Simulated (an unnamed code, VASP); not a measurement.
## BN in two plane-wave programs

Wanted: the spread between two codes on one cell, functional and k mesh.

Program: the unnamed code. Level of theory: plane waves, with VASP 6.6.1 beside it; G0W0 gap at PBE. Results are calculated unless marked as measured.

In doubt: GW ran without a cut-off Coulomb interaction for the vacuum, so the values of those runs are not to be relied on.

## Step 1: The structure

The cell holds 2 atoms: 1 B and 1 N. Cell: a = 2.379 Å, b = 2.379 Å, c = 20.000 Å, α = 90.0°, β = 90.0°, γ = 120.0°. Vacuum lies along c.

## Step 2: VASP: G0W0 gap, PBE

Quasiparticle shifts depend on high empty states and on the cores, so they are the hardest test of two PAW sets.

Lines of VASP's logs that name or quote its potential files are left out.

The run reads the wave functions of an earlier VASP run, which isn't shown here.

INCAR reads:

```
SYSTEM = BN
PREC = Accurate
ENCUT = 450
ISMEAR = 0
SIGMA = 0.01
LREAL = .FALSE.
GGA = PE
NBANDS = 192
ALGO = EVGW0
NELMGW = 1
ENCUTGW = 90
NOMEGA = 48
PRECFOCK = Fast
NBANDSGW = 16
LWAVE = .FALSE.
LCHARG = .FALSE.
```

POSCAR reads:

```
BN
1.0
    2.3793424431      0.0000000000      0.0000000000
   -1.1896712215      2.0605710000      0.0000000000
    0.0000000000      0.0000000000     20.0000000000
B N
1 1
Direct
    0.3333333333      0.6666666667      0.4999839471
    0.6666666667      0.3333333333      0.5000160529
```

KPOINTS reads:

```
Automatic mesh
0
Gamma
9 9 1
0 0 0
```

PAW data sets: B_GW and N_GW (PBE family, release 64).

Started as:

```
$ mpirun -np 8 vasp_std
```

Numbers of over 12 decimals in the logs are rounded to 6 here.

Output:

```text
[banner, memory and clock lines left out]
running    8 mpi-ranks, on    1 nodes
 distrk:  each k-point on    8 cores,    1 groups
 distr:  one band on    1 cores,    8 groups

 POSCAR found type information on POSCAR B N
 POSCAR found :  2 types and       2 ions
|                                                                             |
|           W    W    AA    RRRRR   N    N  II  N    N   GGGG   !!!           |
|           W    W   A  A   R    R  NN   N  II  NN   N  G    G  !!!           |
|           W    W  A    A  R    R  N N  N  II  N N  N  G       !!!           |
|           W WW W  AAAAAA  RRRRR   N  N N  II  N  N N  G  GGG   !            |
|           WW  WW  A    A  R   R   N   NN  II  N   NN  G    G                |
|           W    W  A    A  R    R  N    N  II  N    N   GGGG   !!!           |
|                                                                             |
|     For optimal performance we recommend to set                             |
|       NCORE = 2 up to number-of-cores-per-socket                            |
|     NCORE specifies how many cores store one orbital (NPAR=cpu/NCORE).      |
|     This setting can greatly improve the performance of VASP for DFT.       |
|     The default, NCORE=1 might be grossly inefficient on modern             |
|     multi-core architectures or massively parallel machines. Do your        |
|     Unfortunately you need to use the default for GW and RPA                |
|     calculations (for HF NCORE is supported but not extensively tested      |
|     yet).                                                                   |
|                                                                             |

|                                                                             |
|           W    W    AA    RRRRR   N    N  II  N    N   GGGG   !!!           |
|           W    W   A  A   R    R  NN   N  II  NN   N  G    G  !!!           |
|           W    W  A    A  R    R  N N  N  II  N N  N  G       !!!           |
|           W WW W  AAAAAA  RRRRR   N  N N  II  N  N N  G  GGG   !            |
|           WW  WW  A    A  R   R   N   NN  II  N   NN  G    G                |
|           W    W  A    A  R    R  N    N  II  N    N   GGGG   !!!           |
|                                                                             |
|     The default for ENCUTGWSOFT is different in this version of VASP.       |
|     please manually set ENCUTGWSOFT =90 in the INCAR file.                  |
|                                                                             |

 LDA part: xc-table for (Slater+PW92), standard interpolation
 found WAVECAR, reading the header
 POSCAR, INCAR and KPOINTS ok, starting setup
 FFT: planning ... GRIDC
 FFT: planning ... GRID_SOFT
 FFT: planning ... GRID
 reading WAVECAR
 the WAVECAR file was read successfully
 initial charge from wavefunction

 The Fermi energy was updated, please check that it is located mid-gap
 values below the HOMO (VB) or above the LUMO (CB) will cause erroneous energies
 E-fermi :  -1.9011

 calculate exact exchange contribution
 the WAVEDER file was read successfully
energies w=
    0.000    0.000    0.643    0.000    1.283    0.000    1.918    0.000
    2.547    0.000    3.166    0.000    3.776    0.000    4.375    0.000
    4.963    0.000    5.540    0.000    6.107    0.000    6.665    0.000
    7.215    0.000    7.758    0.000    8.296    0.000    8.830    0.000
    9.364    0.000    9.897    0.000   10.434    0.000   10.975    0.000
   11.525    0.000   12.085    0.000   12.658    0.000   13.249    0.000
   13.860    0.000   14.497    0.000   15.165    0.000   15.868    0.000
   16.615    0.000   17.413    0.000   18.272    0.000   19.204    0.000
   20.223    0.000   21.348    0.000   22.602    0.000   24.013    0.000
   25.621    0.000   27.475    0.000   29.644    0.000   32.223    0.000
   35.347    0.000   39.215    0.000   44.133    0.000   50.597    0.000
   59.466    0.000   72.368    0.000   92.812    0.000  129.998    0.000
 responsefunction array rank=     208
 LDA part: xc-table for (Slater+PW92), standard interpolation

 allocating   6 responsefunctions rank=   208
 shmem allocating  48 responsefunctions rank=   208
 response function shared by NCSHMEM nodes    1
 Doing            6  frequencies on each core in blocks of           48
NQ=   1    0.0000    0.0000    0.0000,
|.........|.........|.........|.........|.........|.........|.........|.........
 performed        195000 updates of chi_q(r,r)
 total number of BLAS operations         51.25 Gflops
NQ=   2    0.1111    0.0000    0.0000,
|.........|.........|.........|.........|.........|.........|.........|.........
 performed        648000 updates of chi_q(r,r)
 total number of BLAS operations        162.38 Gflops
NQ=   3    0.2222    0.0000    0.0000,
|.........|.........|.........|.........|.........|.........|.........|.........
 performed       1101000 updates of chi_q(r,r)
 total number of BLAS operations        283.91 Gflops
NQ=   4    0.3333    0.0000    0.0000,
|.........|.........|.........|.........|.........|.........|.........|.........
 performed       1554000 updates of chi_q(r,r)
 total number of BLAS operations        421.89 Gflops
NQ=   5    0.4444    0.0000    0.0000,
|.........|.........|.........|.........|.........|.........|.........|.........
 performed       2007000 updates of chi_q(r,r)
 total number of BLAS operations        561.30 Gflops
NQ=   6    0.1111    0.1111    0.0000,
|.........|.........|.........|.........|.........|.........|.........|.........
 performed       2515000 updates of chi_q(r,r)
 total number of BLAS operations        696.15 Gflops
NQ=   7    0.2222    0.1111    0.0000,
|.........|.........|.........|.........|.........|.........|.........|.........
 performed       3134000 updates of chi_q(r,r)
 total number of BLAS operations        876.95 Gflops
NQ=   8    0.3333    0.1111    0.0000,
|.........|.........|.........|.........|.........|.........|.........|.........
 performed       3753000 updates of chi_q(r,r)
 total number of BLAS operations       1057.74 Gflops
NQ=   9    0.4444    0.1111    0.0000,
|.........|.........|.........|.........|.........|.........|.........|.........
 performed       4261000 updates of chi_q(r,r)
 total number of BLAS operations       1220.59 Gflops
NQ=  10    0.2222    0.2222    0.0000,
|.........|.........|.........|.........|.........|.........|.........|.........
 performed       4769000 updates of chi_q(r,r)
 total number of BLAS operations       1370.67 Gflops
NQ=  11    0.3333    0.2222    0.0000,
|.........|.........|.........|.........|.........|.........|.........|.........
 performed       5388000 updates of chi_q(r,r)
 total number of BLAS operations       1557.19 Gflops
NQ=  12    0.3333    0.3333    0.0000,
|.........|.........|.........|.........|.........|.........|.........|.........
 performed       5651000 updates of chi_q(r,r)
 total number of BLAS operations       1644.80 Gflops
 resolving degeneracies of screened two electron integrals

 calculate QP shifts <psi_nk| G(iteration)W_0 |psi_nk>: iteration 1
 entering main loop
```

From OUTCAR (step 2):

```text
ion  position               nearest neighbor table
   1  0.333  0.667  0.500-   2 1.37   2 1.37   2 1.37
   2  0.667  0.333  0.500-   1 1.37   1 1.37   1 1.37

  LATTYP: Found a hexagonal cell.
 ALAT       =     2.3793424431
 C/A-ratio  =     8.4056837039

 Subroutine GETGRP returns: Found  6 space group operations
 (whereof  6 operations were pure point group operations)

The static configuration has the point symmetry C_3v.

 Found     12 irreducible k-points:

   k-points           NKPTS =     12   k-points in BZ     NKDIM =     81   number of bands    NBANDS=    192

   dimension x,y,z NGX =    16 NGY =   16 NGZ =  140
   dimension x,y,z NGXF=    32 NGYF=   32 NGZF=  280

   ENCUT  =  450.0 eV  33.07 Ry    5.75 a.u.   4.12  4.12 34.59*2*pi/ulx,y,z

   NELECT =       8.0000    total number of electrons

  energy-cutoff  :      450.00
  volume of cell :       98.06
      direct lattice vectors                 reciprocal lattice vectors
     2.379342443  0.000000000  0.000000000     0.420284185  0.242651187  0.000000000
    -1.189671222  2.060571000  0.000000000     0.000000000  0.485302375  0.000000000
     0.000000000  0.000000000 20.000000000     0.000000000  0.000000000  0.050000000

 k-points in reciprocal lattice and weights: Automatic mesh
   0.00000000  0.00000000  0.00000000       0.012
   0.11111111  0.00000000  0.00000000       0.074
   0.22222222  0.00000000  0.00000000       0.074
   0.33333333  0.00000000  0.00000000       0.074
   0.44444444  0.00000000  0.00000000       0.074
   0.11111111  0.11111111  0.00000000       0.074
   0.22222222  0.11111111  0.00000000       0.148
   0.33333333  0.11111111  0.00000000       0.148
   0.44444444  0.11111111  0.00000000       0.074
   0.22222222  0.22222222  0.00000000       0.074
   0.33333333  0.22222222  0.00000000       0.148
   0.33333333  0.33333333  0.00000000       0.025

 E-fermi :  -1.9011

 QP shifts <psi_nk| G(iteration)W_0 |psi_nk>: iteration 1
 for sc-GW calculations column KS-energies equals QP-energies in previous step
 and V_xc(KS)=  KS-energies - (<T + V_ion + V_H > + <T+V_H+V_ion>^1  + <V_x>^1)
 k-point   1 :       0.0000    0.0000    0.0000
  band No.  KS-energies  QP-energies   sigma(KS)   V_xc(KS)     V^pw_x(r,r')   Z            occupation Imag(sigma)
      1     -22.7613     -25.0355     -19.6201     -16.4360     -27.4094       0.7143       2.0000       1.0882
      2     -10.2359     -12.0763     -15.8090     -13.3295     -19.1264       0.7422       2.0000       0.1832
      3      -5.2672      -6.6220     -20.4024     -18.7418     -23.3992       0.8158       2.0000       0.0652
      4      -5.2672      -6.6220     -20.4024     -18.7418     -23.3992       0.8158       2.0000       0.0652
      5       0.3387       0.9734      -2.7549      -3.4528      -1.1504       0.9096       0.0000      -0.0378
      6       1.2134       1.4871      -1.4169      -1.7088      -0.4913       0.9374       0.0000      -0.0244
      7       1.5356       1.3747      -0.5225      -0.3559      -0.0996       0.9658       0.0000      -0.0136
      8       2.4457       2.5217      -1.0535      -1.1334      -0.3697       0.9504       0.0000      -0.0197
    ...

 k-point   2 :       0.1111    0.0000    0.0000
  band No.  KS-energies  QP-energies   sigma(KS)   V_xc(KS)     V^pw_x(r,r')   Z            occupation Imag(sigma)
      1     -22.4970     -24.8015     -19.6585     -16.4907     -27.3791       0.7275       2.0000       1.0791
      2      -9.8736     -11.6996     -15.8658     -13.4113     -19.0640       0.7439       2.0000       0.1649
      3      -6.2996      -7.7770     -20.1592     -18.3303     -23.3132       0.8079       2.0000       0.0768
      4      -5.7850      -7.1882     -20.2472     -18.5212     -23.3157       0.8130       2.0000       0.0707
      5       0.7775       1.4197      -2.7677      -3.4746      -1.1570       0.9086       0.0000      -0.0385
      6       1.6365       1.9275      -1.4750      -1.7858      -0.5281       0.9361       0.0000      -0.0253
      7       1.9729       1.8128      -0.5238      -0.3581      -0.1001       0.9658       0.0000      -0.0137
      8       2.8698       2.9506      -1.0876      -1.1727      -0.3962       0.9499       0.0000      -0.0202
    ...

 k-point   3 :       0.2222    0.0000    0.0000
  band No.  KS-energies  QP-energies   sigma(KS)   V_xc(KS)     V^pw_x(r,r')   Z            occupation Imag(sigma)
      1     -21.7289     -24.0469     -19.7803     -16.6655     -27.3086       0.7442       2.0000       1.0501
      2      -8.8171     -10.6108     -16.0495     -13.6886     -18.9084       0.7598       2.0000       0.1277
      3      -8.6866     -10.3775     -19.7262     -17.5685     -23.3617       0.7837       2.0000       0.1072
      4      -6.8753      -8.3703     -20.0149     -18.1547     -23.2807       0.8037       2.0000       0.0821
      5       2.0555       2.7291      -2.8468      -3.5908      -1.1691       0.9054       0.0000      -0.0424
      6       2.8735       3.2717      -1.8766      -2.3056      -0.8047       0.9284       0.0000      -0.0300
      7       3.2814       3.1212      -0.5247      -0.3589      -0.0987       0.9657       0.0000      -0.0140
      8       4.1063       4.2404      -1.4016      -1.5435      -0.6389       0.9445       0.0000      -0.0235
    ...

 k-point   4 :       0.3333    0.0000    0.0000
  band No.  KS-energies  QP-energies   sigma(KS)   V_xc(KS)     V^pw_x(r,r')   Z            occupation Imag(sigma)
      1     -20.5649     -22.8441     -20.0007     -17.0008     -27.2819       0.7598       2.0000       0.9858
      2     -11.3430     -13.1627     -19.2366     -16.8063     -23.5088       0.7487       2.0000       0.1665
      3      -7.8724      -9.4425     -19.8746     -17.8994     -23.3549       0.7949       2.0000       0.0916
      4      -7.1953      -8.8866     -16.4380     -14.2845     -18.8198       0.7854       2.0000       0.0892
      5       3.5761       5.3461      -9.2955     -11.4507      -6.1539       0.8213       0.0000      -0.0889
      6       4.1251       4.8814      -3.2158      -4.0617      -1.3392       0.8941       0.0000      -0.0521
      7       5.3957       5.6934      -1.8789      -2.2007      -0.7262       0.9252       0.0000      -0.0390
      8       5.4550       5.2979      -0.5535      -0.3905      -0.1165       0.9647       0.0000      -0.0148
    ...

[... 4 further parts left out ...]
```

[end of part 1 of 2]

[Lines on the potential files, build, host, timing and source positions are cut from VASP's logs without a mark.]

[Logs are printed without paths, hosts, clocks, repeated set-up lines and the standing remarks that a program may print on its own settings, such as how far it seeks lower states.]

[Hosts, paths, dates, database ids (printed as entryN), source tags and the programs' standing remarks are cut or masked in the printed files.]
